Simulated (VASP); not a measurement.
OSZICAR of a VASP run on Al$_{3}$InAs$_{4}$ (ordered alloy cell):

File OSZICAR:
```
       N       E                     dE             d eps       ncg     rms          rms(c)
DAV:   1     0.222947895403E+03    0.22295E+03   -0.14564E+04   520   0.115E+03
DAV:   2    -0.126900150433E+02   -0.23564E+03   -0.22846E+03   598   0.266E+02
DAV:   3    -0.360250014076E+02   -0.23335E+02   -0.23065E+02   688   0.882E+01
DAV:   4    -0.366947268656E+02   -0.66973E+00   -0.66854E+00   652   0.178E+01
DAV:   5    -0.367196194087E+02   -0.24893E-01   -0.24883E-01   822   0.309E+00    0.701E+00
DAV:   6    -0.358782527464E+02    0.84137E+00   -0.17190E+00   796   0.129E+01    0.426E+00
DAV:   7    -0.357752368239E+02    0.10302E+00   -0.80305E-01   762   0.454E+00    0.124E+00
DAV:   8    -0.357741692523E+02    0.10676E-02   -0.56350E-02   708   0.217E+00    0.693E-01
DAV:   9    -0.357773308644E+02   -0.31616E-02   -0.77274E-03   600   0.767E-01    0.177E-01
DAV:  10    -0.357773350638E+02   -0.41993E-05   -0.51305E-04   862   0.183E-01    0.150E-01
DAV:  11    -0.357775314953E+02   -0.19643E-03   -0.30251E-04   576   0.102E-01    0.533E-02
DAV:  12    -0.357775395568E+02   -0.80616E-05   -0.55739E-05   724   0.822E-02    0.515E-02
DAV:  13    -0.357775398484E+02   -0.29152E-06   -0.44388E-06   596   0.153E-02
   1 F= -.35777540E+02 E0= -.35777540E+02  d E =-.468206E-11
```

Q: Which electronic solver shows in the log?

A: It is blocked Davidson (ALGO = Normal, or the opening steps of other solvers). The INCAR had ALGO = Normal.

Q: Can the final energy be trusted as converged?

A: Self-consistency was reached. It stopped with EDIFF = 1E-6, NELM = 100 (PBE GGA, plane waves, VASP's PBE PAW potentials (set 64)).
